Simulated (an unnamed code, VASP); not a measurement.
# SnO2 in two plane-wave programs, part 2 of 3

Aim: how closely do two programs agree when they are given the same cell, functional and k mesh? The cell is taken from a series of runs on this material, whose earlier steps may have relaxed, scaled, displaced or heated it; both programs get it as it stands.

VASP 6.6.1 and the unnamed code.

So far: Starting point; VASP: zone-centre phonons, PBE, pair 1.

## 3. The unnamed code: zone-centre phonons, PBE, pair 1

Level of this step: the unnamed code beside VASP: Kohn-Sham DFT, plane waves, PBE (unnamed code).

The unnamed code runs on its PAW soft_1 files.

The same cell, functional and mesh now go to the unnamed code, which takes its cutoff from its data sets.

Input file input.yaml:

```yaml
crystal:
  lattice:
    - [3.1014260212, 0.0, 0.0]
    - [-1.5507130106, 2.6053363107, 0.0]
    - [0.0, 0.0, 28.7]
  atoms:
    - { symbol: Sn, position: [0.3314566506, 0.6629133012, 0.3484320557] }
    - { symbol: O, position: [0.667605008, 0.335210016, 0.3914703006] }
    - { symbol: O, position: [0.667605008, 0.335210016, 0.3053938108] }
  periodic: [true, true, false]
kpoints:
  mp_grid: { grid: [12, 12, 1] }
hamiltonian:
  xc: pbe
  pseudopotentials: { kind: paw, paw: { folder: soft_1 } }
scf:
  occupations: { method: fixed }
output:
  eigenvalues: true
phonons:
  method: dfpt
```

Started as:

```sh
$ dft run input.yaml --threads 4 --pin off --max-ram 16384MiB --backend cpu --events-out ev --progress --plain --runs-dir out
```

Numbers of over 12 decimals in the logs are rounded to 6 here.

The program printed:

```text
Warning: crystal.symmetry: narrowed to the stabiliser of the run's FFT grids — unitary ops 4 → 2. A phonons.method: dfpt run fills in the rows of the dynamical matrix that it does not solve by its symmetry operations, which is exact only for operations that map its FFT grids onto themselves: filled in by any other, the frequencies could depend on the order in which like atoms are typed, or, by more than the grids' own error, on where the crystal sits among the grids' points. Excluded: 2 operations. The run can therefore solve more perturbations, solve them on more k-points, or both, and cost more. [rest of the remark cut]
Engine: dft, aarch64-unknown-linux-gnu
Pseudopotentials: kind: paw
Pseudopotential: Sn, paw, valence charge 14, recommended cutoff 420 eV (normal), soft_1/Sn.paw
Pseudopotential: O, paw, valence charge 6, recommended cutoff 420 eV (normal), soft_1/O.paw
Functional definition: PBE
  parameter kappa = 0.804
  parameter beta = 0.066725
  exchange = pbe_x(kappa = kappa, mu = beta*pi^2/3)
  correlation = pbe_c(beta = beta)
Crystal: 3 atoms, lattice volume = 231.903 Å³
Basis set: ecut = 420 eV, 4479 PW (Γ), exchange–correlation on 48×48×384 points (8 copies of the dense FFT grid, shifted against one another)
Bands: 17, of which v1, the nominal top of the filled ones, is band 13 counted from 1 (12 counted from 0)
Symmetry: 4 space group operations
k-points: 43 of 144 (irreducible under 2 space group operations, time reversal used)
Non-local potential: Sn, projectors of the file, l = 0: 2, l = 1: 2, l = 2: 2, l = 3: 1
Non-local potential: O, projectors of the file, l = 0: 2, l = 1: 2, l = 2: 1
PAW form: soft (Blöchl's): semilocal exchange-correlation on the pseudo side does not see the compensation charge
PAW one-centre angular grid: Sn, 590 points (default); XC on 64 Gauss nodes
PAW one-centre angular grid: O, 110 points (default); XC on 64 Gauss nodes
Initial density: superposition of atomic densities (neutral atoms: chi_scale 0, normalization atom)
Initial wavefunctions: pseudopotential atomic-orbital guess
Functional: x = pbe(κ = 0.804, μ = 0.219515), c = pbe(β = 0.066725)
SCF iter   1: F=—  HF=-7160.022148 eV  |F-HF|=—  |Δ(HF+E_count)|=         —  Δρ=6.31e-2  dr2=1.10e1  ethr=3.10e-3  ⟨swp⟩=7.0  Hψ=4345  notcnv=0  defer=85
preconditioner: auto → none  [insulator: Δε(μ)=2.608 eV  Ē_g=18.870 eV  n_scr=16 (ndim 8)  ℏωp=12.4 eV  f_vac=0.799  ε∞_Penn≈1.4]
SCF iter   2: F=—  HF=-7158.486257 eV  |F-HF|=—  |Δ(HF+E_count)|=    1.54e0  Δρ=5.26e-2  dr2=5.25e0  ethr=3.10e-3  ⟨swp⟩=5.5  Hψ=2948  notcnv=0  defer=86
SCF iter   3: F=—  HF=-7157.129868 eV  |F-HF|=—  |Δ(HF+E_count)|=    1.36e0  Δρ=1.01e-2  dr2=1.12e-1  ethr=3.10e-3  ⟨swp⟩=5.1  Hψ=2564  notcnv=0  defer=83
SCF iter   4: F=—  HF=-7157.119873 eV  |F-HF|=—  |Δ(HF+E_count)|=   9.99e-3  Δρ=1.70e-3  dr2=1.19e-2  ethr=4.30e-4  ⟨swp⟩=3.6  Hψ=1958  notcnv=0  defer=84
SCF iter   5: F=—  HF=-7157.115504 eV  |F-HF|=—  |Δ(HF+E_count)|=   4.37e-3  Δρ=5.74e-4  dr2=5.81e-4  ethr=4.56e-5  ⟨swp⟩=3.7  Hψ=1654  notcnv=0  defer=86
SCF iter   6: F=—  HF=-7157.115357 eV  |F-HF|=—  |Δ(HF+E_count)|=   1.47e-4  Δρ=1.97e-4  dr2=6.00e-5  ethr=2.23e-6  ⟨swp⟩=3.6  Hψ=1899  notcnv=0  defer=86
SCF iter   7: F=—  HF=-7157.115350 eV  |F-HF|=—  |Δ(HF+E_count)|=   7.47e-6  Δρ=6.04e-5  dr2=4.76e-6  ethr=2.31e-7  ⟨swp⟩=3.3  Hψ=1576  notcnv=0  defer=86
SCF iter   8: F=—  HF=-7157.115346 eV  |F-HF|=—  |Δ(HF+E_count)|=   3.35e-6  Δρ=9.92e-6  dr2=1.49e-7  ethr=1.83e-8  ⟨swp⟩=3.1  Hψ=1718  notcnv=0  defer=85
SCF iter   9: F=—  HF=-7157.115380 eV  |F-HF|=—  |Δ(HF+E_count)|=   3.39e-5  Δρ=9.82e-7  dr2=1.56e-9  ethr=5.74e-10  ⟨swp⟩=3.9  Hψ=1848  notcnv=0  defer=83
SCF iter  10: F=-7157.115380 eV  HF=-7157.115380 eV  |F-HF|=5.73e-11  |Δ(HF+E_count)|=  1.09e-11  Δρ=7.76e-8  dr2=1.21e-11  ethr=1.00e-12  ⟨swp⟩=25.4  Hψ=9685  notcnv=0
SCF 1 converged in 10 iterations: F = -7157.115380 eV  dr2 = 1.21e-11
  greatest PAW one-centre occupation: 0.995 electrons in one spin orbital (limit 2), on the Sn atom at site 0 (counted from 0), in its partial waves of l = 2
DFPT response loops at Γ: preconditioner auto → none (the input reference at scf.mixing.eps_inf says where Resta's filter doesn't serve); β = 0.50; Broyden in place of MSR1
SCF converged after 10 iterations
Free energy (F): -7157.115380 eV
Harris-Foulkes:  -7157.115380 eV  (|F-HF|=5.73e-11)
Internal energy: -7157.115380 eV  (E = F + TS)
E sigma→0 (E₀):  -7157.115380 eV
Fermi energy:    -8.561010 eV
--- Per-component energies (eV) ---
  E_band       = -527.804695
  E_kinetic    = 505.066915
  E_local      = -47412.944802  (includes V_loc(G=0)·N_el)
  E_nonlocal   = 249.691734
  E_hartree    = 23402.726835
  E_xc         = -267.991790
  E_vxc        = -261.874442  (∫ρ·V_xc dr)
  E_paw        = -4697.045200  (= ΣΔE_a)
  E_vpaw       = -413.199236  (= ΣTr[D̂ρ^β])
  E_aug_tail   = 0.001713  (compensation charges beyond the density's cutoff)
  E_ewald      = 21063.379214
  E_smearing   = -0.000000  (= −TS)
  E_closure    = -0.000000  (closes the sum)
  Σ components = -7157.115380   (vs F -7157.115380, Δ=0.00e0)
--- Band table (eV; the first three rows and the last of 43) ---
  k-point 0: bands = [... 9 lower, -9.7292, -9.3449, -9.3099, -9.2234, -7.7211, -2.5560, -0.3328, -0.0930]
  k-point 1: bands = [... 9 lower, -9.9946, -9.5150, -9.3603, -9.2521, -7.2924, -2.2066, -0.1992, 0.0607]
  k-point 2: bands = [... 9 lower, -10.2742, -10.1716, -9.4017, -9.1334, -6.5200, -1.3553 (-1.3553°), 0.0873, 0.4563]
  k-point 42: bands = [... 9 lower, -11.8209, -11.6388, -10.0702, -8.6449, -4.3836, -2.7834, 1.2776, 1.7709]
  ° read free of the cell's end (the report's vacuum.weakly_bound_levels)
--- Phonons (Γ-DFPT): 9 representative perturbations + reference, on 43 of 144 k-points (Σ response iterations 42) ---
  ASR residual: 1.716e-4 → 0.000e0 eV/Å²; symmetrization residual: 1.068e-5 eV/Å²
  The last average, over the group as it would stand without the narrowing to the FFT grids, took up to 1.795e-6 eV/Å² of the zone centre's force constants
  ASR residual per site (eV/Å²): 1.72e-4 1.89e-5 1.38e-5
  Γ frequencies (cm⁻¹): 0.00 0.00 0.00 62.63 112.70 340.02 346.50 534.77 623.23
  non-analytic LO–TO correction: not included (Born effective charges unavailable; polar crystals: no LO–TO splitting at Γ)
```

Run time: 49 s. Hardware: 4 threads of Arm Neoverse V1, shared host; peak memory 0.95 GiB.

## 4. Side by side

Known differences besides the potentials themselves: fixed occupations in the unnamed code, narrow Gaussian smearing in VASP; the unnamed code cuts the interaction across the vacuum, VASP repeats the sheet without a dipole correction; the cutoff is 420 eV in the unnamed code and 600 eV in VASP. Total energies have different zeros and are not compared.

Both answers:

```csv
quantity,unnamed code,VASP,difference
optical mode 1 (cm⁻¹),62.6,75.3,-16.83 %
optical mode 2 (cm⁻¹),112.7,124.6,-9.53 %
optical mode 3 (cm⁻¹),340.0,344.6,-1.32 %
optical mode 4 (cm⁻¹),346.5,351.2,-1.34 %
optical mode 5 (cm⁻¹),534.8,533.5,+0.24 %
optical mode 6 (cm⁻¹),623.2,623.9,-0.11 %
```

Modes are paired by rising frequency, not by their patterns, so a pair may set unlike modes beside each other; they are those without the splitting of longitudinal modes. Where the cell holds vacuum, a pressure given here is an average over it and none of the material.

## 5. The unnamed code: zone-centre phonons, PBE, pair 2

Second derivatives magnify differences that forces hide, and they need a tight electronic threshold.

The cell is taken from a series of runs on this material, whose earlier steps may have relaxed, scaled, displaced or heated it; both programs get it as it stands.

input.yaml, the sections that differ from step 3:

```yaml
crystal:
  lattice:
    - [3.070411761, 0.0, 0.0]
    - [-1.5352058805, 2.6590545851, 0.0]
    - [0.0, 0.0, 28.7]
  atoms:
    - { symbol: Sn, position: [0.3333333333, 0.6666666667, 0.3484320557] }
    - { symbol: O, position: [0.6666666667, 0.3333333333, 0.3914061706] }
    - { symbol: O, position: [0.6666666667, 0.3333333333, 0.3054579408] }
  periodic: [true, true, false]
# kpoints, hamiltonian, scf, output, phonons: as in step 3
```

The program printed:

```text
[...]
Crystal: 3 atoms, lattice volume = 234.318 Å³
Basis set: ecut = 420 eV, 4571 PW (Γ), exchange–correlation on 48×48×384 points (8 copies of the dense FFT grid, shifted against one another)
Bands: 17, of which v1, the nominal top of the filled ones, is band 13 counted from 1 (12 counted from 0)
Symmetry: 12 space group operations
[...]
k-point 2: bands = [... 9 lower, -10.2032, -10.1663, -9.3277, -9.0816, -6.5475, -1.4413, -0.0408, 0.3679]
  k-point 42: bands = [... 9 lower, -11.7796, -11.5878, -10.0496, -8.5993, -4.3576, -2.9912, 1.1251, 1.6604]
[...]
ASR residual: 5.972e-5 → 0.000e0 eV/Å²; symmetrization residual: 8.197e-6 eV/Å²
[...]
ASR residual per site (eV/Å²): 5.97e-5 3.77e-5 4.63e-5
  Γ frequencies (cm⁻¹): 0.00 0.00 0.00 63.91 63.91 337.51 337.51 527.74 622.11
[...]
[key lines of the parts left out:]
SCF converged after 10 iterations
Free energy (F): -7157.141912 eV
Fermi energy:    -8.524878 eV
```

Wall time 34 s (4 threads of Arm Neoverse V1, shared host); peak memory 0.95 GiB.

## 6. VASP: zone-centre phonons, PBE, pair 2

The same cell, functional and mesh now go to VASP, with its own data sets.

Input file INCAR:

```
SYSTEM = SnO2
PREC = Accurate
ENCUT = 600
EDIFF = 1E-08
NELM = 120
ISMEAR = 0
SIGMA = 0.01
LREAL = .FALSE.
ALGO = Normal
GGA = PE
NBANDS = 19
LORBIT = 11
LWAVE = .FALSE.
LCHARG = .FALSE.
ISIF = 2
IBRION = 8
LASPH = .TRUE.
GGA_COMPAT = .FALSE.
EFERMI = MIDGAP
NELMDL = -8
KPAR = 2
```

Input file POSCAR:

```
SnO2
1.0
    3.0704117610      0.0000000000      0.0000000000
   -1.5352058805      2.6590545851      0.0000000000
    0.0000000000      0.0000000000     28.7000000000
Sn O
1 2
Direct
    0.3333333333      0.6666666667      0.3484320557
    0.6666666666      0.3333333334      0.3914061706
    0.6666666666      0.3333333334      0.3054579408
```

Input file KPOINTS:

```
Automatic mesh
0
Gamma
12 12 1
0 0 0
```

PAW data sets: Sn_d and O (PBE family, release 64).

Started as:

```sh
$ mpirun -np 2 vasp_std
```

The program printed:

```text
[... set-up lines as in an earlier step ...]
 entering main loop
       N       E                     dE             d eps       ncg     rms          rms(c)
DAV:   1     0.254262510625E+03    0.25426E+03   -0.12521E+04   818   0.127E+03
DAV:   2     0.182671494372E+02   -0.23600E+03   -0.22653E+03   974   0.286E+02
DAV:   3    -0.186163542852E+02   -0.36884E+02   -0.36467E+02   899   0.136E+02
DAV:   4    -0.196593551691E+02   -0.10430E+01   -0.10422E+01  1002   0.275E+01
[...]
DAV:  27    -0.167169671418E+02   -0.13747E-07    0.10837E-10   685   0.691E-05    0.616E-06
DAV:  28    -0.167169671544E+02   -0.12634E-07    0.77501E-11   662   0.584E-05    0.438E-06
DAV:  29    -0.167169671571E+02   -0.27085E-08    0.13393E-10   678   0.364E-05
   1 F= -.16716967E+02 E0= -.16716967E+02  d E =0.000000E+00
 Linear response reoptimize wavefunctions to high precision
DAV:   1    -0.167169671601E+02   -0.29549E-08    0.10985E-10   618   0.301E-05
DAV:   2    -0.167169671600E+02    0.10914E-09    0.13080E-10   676   0.132E-05
[...]
RMM:  13    -0.357387614324E+00    0.10760E-07   -0.10393E-06  6010   0.433E-04    0.133E-06
RMM:  14    -0.357387623137E+00   -0.88130E-08   -0.71574E-07  4941   0.416E-04    0.130E-06
RMM:  15    -0.357387624955E+00   -0.18173E-08    0.53957E-08  3384   0.410E-04    0.827E-07
 first order change of Fermi-energy  -0.88550E-04
 force on displaced ion       2 direction 1 :  -2.890  -0.004  -0.000
 Linear response progress:
  Degree of freedom:   4/  4
       N       E                     dE             d eps       ncg     rms          rms(c)
RMM:   1    -0.412560814394E+00   -0.41256E+00    0.23499E-01  1451   0.417E+00
RMM:   2    -0.401414733251E+00    0.11146E-01   -0.13797E-02  1286   0.874E-01    0.208E-01
RMM:   3    -0.401819517528E+00   -0.40478E-03   -0.23028E-03  1337   0.330E-01    0.841E-02
RMM:   4    -0.402248000421E+00   -0.42848E-03   -0.24346E-04  1342   0.124E-01    0.630E-02
[...]
RMM:  21    -0.402571337669E+00   -0.35066E-08    0.15601E-07  1361   0.357E-04    0.170E-06
RMM:  22    -0.402571330871E+00    0.67979E-08   -0.12745E-06  1274   0.353E-04    0.592E-07
RMM:  23    -0.402571328015E+00    0.28565E-08    0.72769E-08  1296   0.355E-04    0.361E-07
 first order change of Fermi-energy  -0.90430E+00
 force on displaced ion       2 direction 3 :  -0.000  -0.000 -17.834
 Linear response finished
```

Parts of OUTCAR (step 6):

```text
  Total        1.2441916      1.2441916      0.1021337      0.0000000      0.0000000      0.0000000
  in kB        8.5073067      8.5073067      0.6983510      0.0000000      0.0000000      0.0000000
  external PRESSURE =       5.9043215 kB  Pullay stress =       0.0000000 kB

 POSITION                                       TOTAL-FORCE (eV/Angst)
 -----------------------------------------------------------------------------------
     -0.00000      1.77270     10.00000        -0.000000      0.000000      0.000000
      1.53521      0.88635     11.23336         0.000000     -0.000000      0.073790
      1.53521      0.88635      8.76664         0.000000     -0.000000     -0.073790
 -----------------------------------------------------------------------------------
    total drift:                                0.000000     -0.000000     -0.000046

[... 2 further parts left out ...]
```

## 7. Side by side

Compared:

```csv
quantity,unnamed code,VASP,difference
optical mode 1 to 2 (cm⁻¹),63.9,78.6,-18.68 %
optical mode 3 to 4 (cm⁻¹),337.5,342.0,-1.30 %
optical mode 5 (cm⁻¹),527.7,526.5,+0.23 %
optical mode 6 (cm⁻¹),622.1,622.8,-0.11 %
```

Modes are paired by rising frequency, not by their patterns, so a pair may set unlike modes beside each other; they are those without the splitting of longitudinal modes. Where the cell holds vacuum, a pressure given here is an average over it and none of the material.

[end of part 2 of 3]

[Lines on the potential files, build, host, timing and source positions are cut from VASP's logs without a mark.]

[Logs are printed without paths, hosts, clocks, repeated set-up lines and the standing remarks that a program may print on its own settings, such as how far it seeks lower states.]

[Hosts, paths, dates, database ids (printed as entryN), source tags and the programs' standing remarks are cut or masked in the printed files.]

[VASP runs that did not converge can be left out without a line of their own.]
